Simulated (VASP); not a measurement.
OSZICAR of a VASP run on SiC (zinc blende):

### OSZICAR
```
       N       E                     dE             d eps       ncg     rms          rms(c)
DAV:   1     0.703930804888E+01    0.70393E+01   -0.45518E+03   768   0.950E+02
DAV:   2    -0.173878654238E+02   -0.24427E+02   -0.23433E+02  1136   0.117E+02
DAV:   3    -0.177656101117E+02   -0.37774E+00   -0.37774E+00   832   0.184E+01
DAV:   4    -0.177668177705E+02   -0.12077E-02   -0.12077E-02  1192   0.116E+00
DAV:   5    -0.177668181969E+02   -0.42638E-06   -0.42638E-06   872   0.177E-02    0.896E+00
DAV:   6    -0.159993781580E+02    0.17674E+01   -0.71527E+00   824   0.152E+01    0.401E+00
DAV:   7    -0.159233591874E+02    0.76019E-01   -0.36424E-01  1144   0.419E+00    0.179E+00
DAV:   8    -0.159089021599E+02    0.14457E-01   -0.19831E-02   800   0.122E+00    0.153E-01
DAV:   9    -0.159088845909E+02    0.17569E-04   -0.73705E-04  1200   0.218E-01    0.103E-01
DAV:  10    -0.159089226836E+02   -0.38093E-04   -0.80099E-05   968   0.717E-02    0.213E-02
DAV:  11    -0.159089226550E+02    0.28578E-07   -0.11291E-05  1008   0.212E-02    0.393E-03
DAV:  12    -0.159089228243E+02   -0.16924E-06   -0.49111E-07   800   0.549E-03    0.735E-04
DAV:  13    -0.159089228588E+02   -0.34483E-07   -0.31027E-08   552   0.151E-03
   1 F= -.15276876E+02 E0= -.15276876E+02  d E =-.152769E+02
```

Q: Which electronic solver shows in the log?

A: It is blocked Davidson (ALGO = Normal, or the opening steps of other solvers). The INCAR had ALGO = Normal.

Q: Can the final energy be trusted as converged?

A: The calculation finished and met its thresholds. It stopped with EDIFF = 1E-7, NELM = 100, NSW = 40 and EDIFFG = -0.01 after 1 ionic step (PBEsol GGA, plane waves, VASP's PBE PAW potentials (set 64)).

The compound is SiC in the zinc blende structure. It was relaxed first under an external pressure of 5 GPa, and this run keeps that pressure (PSTRESS = 50). The F in the last line is therefore the enthalpy, with the PV term included, while the last DAV line gives the energy without it.
